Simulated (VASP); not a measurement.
```xyz
2
Lattice="2.7461 0.0000 0.0000 -1.3731 2.3782 0.0000 0.0000 0.0000 4.3263" Properties=species:S:1:pos:R:3 pbc="T T T"
Os     0.0370     1.5508     1.0575
Os     1.3361     0.8274     3.2688
```

All values below come from PBE GGA, VASP's PBE PAW potentials (set 64) (plane waves; VASP). Numerical set-up: 300 eV cut-off, 9×9×5 Γ-centred mesh, Fermi-Dirac smearing of 0.10 eV, potentials Os.

At this cut-off the stress carries a Pulay error, which pulls relaxed volumes low.

**Question.** Predict the energy per atom (σ→0), pressure, largest force.

**Answer.** 
- energy per atom (σ→0): -11.217 eV/atom
- pressure: 3.65 GPa
- largest force: 1.281 eV/Å

The absolute energy has meaning only against runs of the same code, potentials and settings.

The structure comes from a computed database's Os entry; how it stands against other phases isn't given here. The cell was not relaxed at this level, atoms are displaced from their ideal sites.
